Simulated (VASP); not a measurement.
Computed with PBE GGA, VASP's PBE PAW potentials (set 64) (plane waves; VASP).

A VASP calculation is set up with these files.

**KPOINTS**
```
Automatic mesh
0
Gamma
5 5 2
0 0 0
```

INCAR:
```
# general
SYSTEM   =  Nd
PREC     =  Accurate
ENCUT    =  300   # plane-wave cut-off (eV)
LREAL    =  F
LASPH    =  T   # aspherical one-centre terms

# electronic loop
EDIFF    =  1E-6   # SCF stop (eV)
NELM     =  100
ALGO     =  Normal   # blocked Davidson
LMAXMIX  =  6   # l cut-off of mixed one-centre charges

# smearing
ISMEAR   =  -1   # Fermi-Dirac
SIGMA    =  0.3

# functional
GGA      =  PE   # PBE

# spin
ISPIN    =  2   # spin-polarised

# ions
ISIF     =  2

# output
LWAVE    =  F
LCHARG   =  F
LORBIT   =  11   # lm-projected
```

### POSCAR
```
Nd
1
    3.7742540000     0.0000000000     0.0000000000
   -1.8871270000     3.2686000000     0.0000000000
    0.0000000000     0.0000000000    12.1050770000
Nd
4
Direct
  0.0000000000   0.0000000000   0.0000000000
  0.0000000000   0.0000000000   0.5000000000
  0.3333330000   0.6666670000   0.2500000000
  0.6666670000   0.3333330000   0.7500000000
```

POTCAR, in this order: Nd (PBE.64 set). Program: vasp_std. The INCAR's line for the spin-polarised start is left out here.

The run wrote:

OSZICAR:
```
...
DAV:  12    -0.367905279912E+02   -0.40485E+00   -0.28471E+00  3074   0.773E+00    0.697E+01
DAV:  13    -0.377289134213E+02   -0.93839E+00   -0.16114E+00  3032   0.564E+00    0.754E+01
DAV:  14    -0.351809940734E+02    0.25479E+01   -0.13978E+00  2857   0.654E+00    0.642E+01
DAV:  15    -0.260240512269E+02    0.91569E+01   -0.31745E+01  2460   0.303E+01    0.161E+01
DAV:  16    -0.263400315771E+02   -0.31598E+00   -0.49504E+00  3065   0.116E+01    0.125E+01
DAV:  17    -0.265287329425E+02   -0.18870E+00   -0.19024E+00  3064   0.531E+00    0.950E+00
DAV:  18    -0.266230909751E+02   -0.94358E-01   -0.10527E+00  3120   0.318E+00    0.808E+00
DAV:  19    -0.268367821983E+02   -0.21369E+00   -0.19588E+00  3016   0.452E+00    0.139E+01
DAV:  20    -0.269610804053E+02   -0.12430E+00   -0.12224E+00  3041   0.289E+00    0.160E+01
DAV:  21    -0.269228661781E+02    0.38214E-01   -0.44590E-01  2953   0.256E+00    0.161E+01
DAV:  22    -0.268172520446E+02    0.10561E+00   -0.19752E+00  2824   0.686E+00    0.778E+00
DAV:  23    -0.269032094848E+02   -0.85957E-01   -0.78947E-01  2915   0.448E+00    0.721E+00
DAV:  24    -0.269743747371E+02   -0.71165E-01   -0.51279E-01  3024   0.215E+00    0.941E+00
DAV:  25    -0.270006391937E+02   -0.26264E-01   -0.32183E-01  3032   0.135E+00    0.884E+00
DAV:  26    -0.269561820731E+02    0.44457E-01   -0.30151E-01  2960   0.233E+00    0.108E+01
DAV:  27    -0.269816965106E+02   -0.25514E-01   -0.18263E-01  3018   0.106E+00    0.106E+01
DAV:  28    -0.269890277434E+02   -0.73312E-02   -0.14067E-01  3112   0.770E-01    0.112E+01
DAV:  29    -0.270204210350E+02   -0.31393E-01   -0.36081E-01  3008   0.226E+00    0.146E+01
DAV:  30    -0.269792658666E+02    0.41155E-01   -0.17297E-01  3001   0.130E+00    0.153E+01
DAV:  31    -0.269671169531E+02    0.12149E-01   -0.11317E-01  3072   0.733E-01    0.161E+01
DAV:  32    -0.269401667181E+02    0.26950E-01   -0.76302E-02  3001   0.656E-01    0.165E+01
DAV:  33    -0.269634721378E+02   -0.23305E-01   -0.58500E-02  2976   0.435E-01    0.169E+01
DAV:  34    -0.269971644209E+02   -0.33692E-01   -0.43064E-02  2937   0.610E-01    0.168E+01
DAV:  35    -0.271946860377E+02   -0.19752E+00   -0.16234E+00  2880   0.559E+00    0.124E+01
DAV:  36    -0.273965029602E+02   -0.20182E+00   -0.14724E+00  2864   0.616E+00    0.136E+01
DAV:  37    -0.275297091347E+02   -0.13321E+00   -0.61916E-01  3016   0.287E+00    0.143E+01
DAV:  38    -0.275831375214E+02   -0.53428E-01   -0.36614E-01  3120   0.121E+00    0.146E+01
DAV:  39    -0.275934580558E+02   -0.10321E-01   -0.22673E-01  2993   0.112E+00    0.151E+01
DAV:  40    -0.276134266367E+02   -0.19969E-01   -0.18485E-01  3104   0.810E-01    0.148E+01
DAV:  41    -0.276214346139E+02   -0.80080E-02   -0.30440E-01  2880   0.225E+00    0.137E+01
DAV:  42    -0.276316005744E+02   -0.10166E-01   -0.21850E-01  3096   0.119E+00    0.132E+01
DAV:  43    -0.276492202664E+02   -0.17620E-01   -0.15542E-01  2928   0.994E-01    0.129E+01
DAV:  44    -0.276505435582E+02   -0.13233E-02   -0.13367E-01  2960   0.123E+00    0.119E+01
DAV:  45    -0.276514828790E+02   -0.93932E-03   -0.10131E-01  3120   0.855E-01    0.112E+01
DAV:  46    -0.276581022505E+02   -0.66194E-02   -0.68365E-02  3112   0.426E-01    0.109E+01
DAV:  47    -0.276631600437E+02   -0.50578E-02   -0.54108E-02  3112   0.410E-01    0.104E+01
DAV:  48    -0.276667006963E+02   -0.35407E-02   -0.61697E-02  2904   0.607E-01    0.934E+00
DAV:  49    -0.276654426558E+02    0.12580E-02   -0.58146E-02  2952   0.766E-01    0.852E+00
DAV:  50    -0.276703976817E+02   -0.49550E-02   -0.49995E-02  3112   0.453E-01    0.784E+00
DAV:  51    -0.276783425782E+02   -0.79449E-02   -0.52065E-02  2945   0.478E-01    0.761E+00
DAV:  52    -0.276844033563E+02   -0.60608E-02   -0.54307E-02  3112   0.320E-01    0.708E+00
DAV:  53    -0.276915127290E+02   -0.71094E-02   -0.53398E-02  3025   0.275E-01    0.685E+00
DAV:  54    -0.276960550405E+02   -0.45423E-02   -0.55088E-02  3024   0.303E-01    0.647E+00
DAV:  55    -0.277030396733E+02   -0.69846E-02   -0.49291E-02  2768   0.388E-01    0.586E+00
DAV:  56    -0.276675790870E+02    0.35461E-01   -0.16254E-01  2848   0.276E+00    0.127E+01
DAV:  57    -0.276962233709E+02   -0.28644E-01   -0.39125E-02  2992   0.102E+00    0.130E+01
DAV:  58    -0.276979590578E+02   -0.17357E-02   -0.20394E-02  3112   0.435E-01    0.128E+01
DAV:  59    -0.277006492347E+02   -0.26902E-02   -0.13595E-02  3056   0.178E-01    0.129E+01
DAV:  60    -0.277050089820E+02   -0.43597E-02   -0.12562E-02  2984   0.212E-01    0.129E+01
DAV:  61    -0.274959782066E+02    0.20903E+00   -0.28209E-01  2784   0.435E+00    0.109E+01
DAV:  62    -0.275784171365E+02   -0.82439E-01   -0.46493E-02  2765   0.147E+00    0.105E+01
DAV:  63    -0.275992659524E+02   -0.20849E-01   -0.18177E-02  3016   0.690E-01    0.105E+01
DAV:  64    -0.276303325274E+02   -0.31067E-01   -0.49083E-02  2849   0.185E+00    0.981E+00
DAV:  65    -0.276329660100E+02   -0.26335E-02   -0.15727E-02  2944   0.873E-01    0.947E+00
DAV:  66    -0.276565170765E+02   -0.23551E-01   -0.13919E-02  3016   0.698E-01    0.788E+00
DAV:  67    -0.276681151802E+02   -0.11598E-01   -0.11605E-02  3112   0.521E-01    0.748E+00
DAV:  68    -0.276626147375E+02    0.55004E-02   -0.15331E-02  2920   0.614E-01    0.680E+00
DAV:  69    -0.276690119520E+02   -0.63972E-02   -0.21070E-02  2984   0.761E-01    0.613E+00
DAV:  70    -0.276755935411E+02   -0.65816E-02   -0.59090E-02  2952   0.149E+00    0.508E+00
DAV:  71    -0.276683378593E+02    0.72557E-02   -0.40970E-01  2952   0.414E+00    0.510E+00
DAV:  72    -0.277772568050E+02   -0.10892E+00   -0.19931E-01  2801   0.220E+00    0.631E+00
DAV:  73    -0.277791725261E+02   -0.19157E-02   -0.84200E-02  3064   0.119E+00    0.631E+00
DAV:  74    -0.277880882633E+02   -0.89157E-02   -0.58113E-02  3049   0.629E-01    0.682E+00
DAV:  75    -0.277898354337E+02   -0.17472E-02   -0.54183E-02  2984   0.845E-01    0.700E+00
DAV:  76    -0.277212724161E+02    0.68563E-01   -0.65421E-02  2834   0.164E+00    0.612E+00
DAV:  77    -0.277321210014E+02   -0.10849E-01   -0.18780E-02  2984   0.907E-01    0.577E+00
DAV:  78    -0.277370966443E+02   -0.49756E-02   -0.73838E-03  2978   0.375E-01    0.587E+00
DAV:  79    -0.277321183938E+02    0.49783E-02   -0.68260E-03  2840   0.405E-01    0.566E+00
DAV:  80    -0.277266707662E+02    0.54476E-02   -0.58631E-03  2984   0.493E-01    0.513E+00
DAV:  81    -0.277098958991E+02    0.16775E-01   -0.17570E-01  2776   0.301E+00    0.186E+00
DAV:  82    -0.277134141900E+02   -0.35183E-02   -0.45956E-02  3034   0.115E+00    0.160E+00
DAV:  83    -0.277183664286E+02   -0.49522E-02   -0.44848E-02  3112   0.108E+00    0.145E+00
DAV:  84    -0.277199316726E+02   -0.15652E-02   -0.20610E-02  2981   0.649E-01    0.141E+00
DAV:  85    -0.277217275829E+02   -0.17959E-02   -0.17040E-02  3056   0.305E-01    0.160E+00
DAV:  86    -0.277225347604E+02   -0.80718E-03   -0.88877E-03  3019   0.259E-01    0.162E+00
DAV:  87    -0.277223200643E+02    0.21470E-03   -0.53319E-03  3112   0.243E-01    0.167E+00
DAV:  88    -0.277237948185E+02   -0.14748E-02   -0.38629E-03  3011   0.302E-01    0.187E+00
DAV:  89    -0.277232293894E+02    0.56543E-03   -0.21859E-03  2784   0.170E-01    0.182E+00
DAV:  90    -0.277212634520E+02    0.19659E-02   -0.39533E-03  2961   0.525E-01    0.132E+00
DAV:  91    -0.277201319702E+02    0.11315E-02   -0.71136E-03  3040   0.584E-01    0.739E-01
DAV:  92    -0.277204436449E+02   -0.31167E-03   -0.40567E-03  3072   0.461E-01    0.425E-01
DAV:  93    -0.277207476046E+02   -0.30396E-03   -0.22699E-03  3097   0.217E-01    0.399E-01
DAV:  94    -0.277208444450E+02   -0.96840E-04   -0.10927E-03  3104   0.221E-01    0.262E-01
DAV:  95    -0.277208570318E+02   -0.12587E-04   -0.54585E-04  2992   0.146E-01    0.149E-01
DAV:  96    -0.277208888710E+02   -0.31839E-04   -0.33719E-04  2424   0.748E-02    0.116E-01
DAV:  97    -0.277209252654E+02   -0.36394E-04   -0.28169E-04  2304   0.613E-02    0.958E-02
DAV:  98    -0.277209518513E+02   -0.26586E-04   -0.27229E-04  2536   0.718E-02    0.683E-02
DAV:  99    -0.277209736326E+02   -0.21781E-04   -0.20144E-04  2152   0.457E-02    0.602E-02
DAV: 100    -0.277209987727E+02   -0.25140E-04   -0.27502E-04  2368   0.677E-02
   1 F= -.27720999E+02 E0= -.25926986E+02  d E =-.358803E+01  mag=    14.8406
```

**OUTCAR**
```
------------------------ aborting loop EDIFF was not reached (unconverged)  ----------------------------
  FORCE on cell =-STRESS in cart. coord.  units (eV):
  Direction    XX          YY          ZZ          XY          YZ          ZX
  --------------------------------------------------------------------------------------
  Total       -2.3606392     -2.3606394     -2.2711697      0.0000000      0.0000000     -0.0000000
  in kB      -25.3267663    -25.3267687    -24.3668683      0.0000000      0.0000000     -0.0000000
  external PRESSURE =     -25.0068011 kB  Pullay stress =       0.0000000 kB
  volume of cell :      149.33
      direct lattice vectors                 reciprocal lattice vectors
     3.774254000  0.000000000  0.000000000     0.264953021  0.152970691  0.000000000
    -1.887127000  3.268600000  0.000000000     0.000000000  0.305941382  0.000000000
     0.000000000  0.000000000 12.105077000     0.000000000  0.000000000  0.082609966
 POSITION                                       TOTAL-FORCE (eV/Angst)
 -----------------------------------------------------------------------------------
      0.00000      0.00000      0.00000         0.000000      0.000000     -0.000000
      0.00000      0.00000      6.05254         0.000000      0.000000     -0.000000
     -0.00000      2.17907      3.02627        -0.000000     -0.000000      0.000000
      1.88713      1.08953      9.07881         0.000000      0.000000      0.000000
 -----------------------------------------------------------------------------------
    total drift:                                0.000000     -0.000000      0.000000
  FREE ENERGIE OF THE ION-ELECTRON SYSTEM (eV)
  ---------------------------------------------------
  free  energy   TOTEN  =       -27.7209987727 eV

  energy  without entropy=      -24.1329731694  energy(sigma->0) =      -25.92698597

 total charge

# of ion       s       p       d       f       tot
--------------------------------------------------
    1        2.008   5.358   0.512   3.270  11.148
    2        2.008   5.358   0.512   3.270  11.148
    3        2.008   5.361   0.508   3.270  11.148
    4        2.008   5.361   0.508   3.270  11.148
--------------------------------------------------
tot          8.032  21.438   2.041  13.080  44.591

 magnetization (x)

# of ion       s       p       d       f       tot
--------------------------------------------------
    1       -0.010  -0.086   0.109   3.198   3.211
    2       -0.010  -0.086   0.109   3.198   3.211
    3       -0.011  -0.084   0.103   3.200   3.209
    4       -0.011  -0.084   0.103   3.200   3.209
--------------------------------------------------
tot         -0.041  -0.339   0.425  12.795  12.840
```
(Selected blocks of OUTCAR.)

File stdout:
```
...
 -----------------------------------------------------------------------------
|                                                                             |
|           W    W    AA    RRRRR   N    N  II  N    N   GGGG   !!!           |
|           W    W   A  A   R    R  NN   N  II  NN   N  G    G  !!!           |
|           W    W  A    A  R    R  N N  N  II  N N  N  G       !!!           |
|           W WW W  AAAAAA  RRRRR   N  N N  II  N  N N  G  GGG   !            |
|           WW  WW  A    A  R   R   N   NN  II  N   NN  G    G                |
|           W    W  A    A  R    R  N    N  II  N    N   GGGG   !!!           |
|                                                                             |
|     The electronic self-consistency was not achieved in the given           |
|     number of steps (NELM). The forces and other quantities evaluated       |
|     might not be reliable so examine the results carefully. If you find     |
|     spurious results, we suggest increasing NELM, if you were close to      |
|     convergence or switching to a different ALGO or adjusting the           |
|     density mixing parameters otherwise.                                    |
|                                                                             |
 -----------------------------------------------------------------------------

 -----------------------------------------------------------------------------
|                                                                             |
|           W    W    AA    RRRRR   N    N  II  N    N   GGGG   !!!           |
|           W    W   A  A   R    R  NN   N  II  NN   N  G    G  !!!           |
|           W    W  A    A  R    R  N N  N  II  N N  N  G       !!!           |
|           W WW W  AAAAAA  RRRRR   N  N N  II  N  N N  G  GGG   !            |
|           WW  WW  A    A  R   R   N   NN  II  N   NN  G    G                |
|           W    W  A    A  R    R  N    N  II  N    N   GGGG   !!!           |
|                                                                             |
|     Your highest band is occupied at some k-points! Unless you are          |
|     performing a calculation for an insulator or semiconductor, without     |
|     unoccupied bands, you have included TOO FEW BANDS!! Please increase     |
|     the parameter NBANDS in file INCAR to ensure that the highest band      |
|     is unoccupied at all k-points. It is always recommended to include      |
|     a few unoccupied bands to accelerate the convergence of                 |
|     molecular-dynamics runs (even for insulators or semiconductors),        |
|     since the presence of unoccupied bands improves wavefunction            |
|     prediction and helps to suppress 'band-crossings'.                      |
|                                                                             |
 -----------------------------------------------------------------------------

   1 F= -.27720999E+02 E0= -.25926986E+02  d E =-.358803E+01  mag=    14.8406
```

Convergence was not reached.

At this cut-off the stress carries a Pulay error, which pulls relaxed volumes low.  The run has a spin-polarised start.

The structure comes from a computed database's Nd entry; how it stands against other phases isn't given here. The cell was not relaxed at this level. The k-mesh is coarse (spacing up to 0.38 per Å, 2π included), so the numbers may not be converged in it. The run is one of a series of settings (SIGMA = 0.3, KPOINTS 5×5×2 Γ-centred mesh against the base run), some of them coarse on purpose. VASP warned that the highest band is occupied, so more bands are needed.
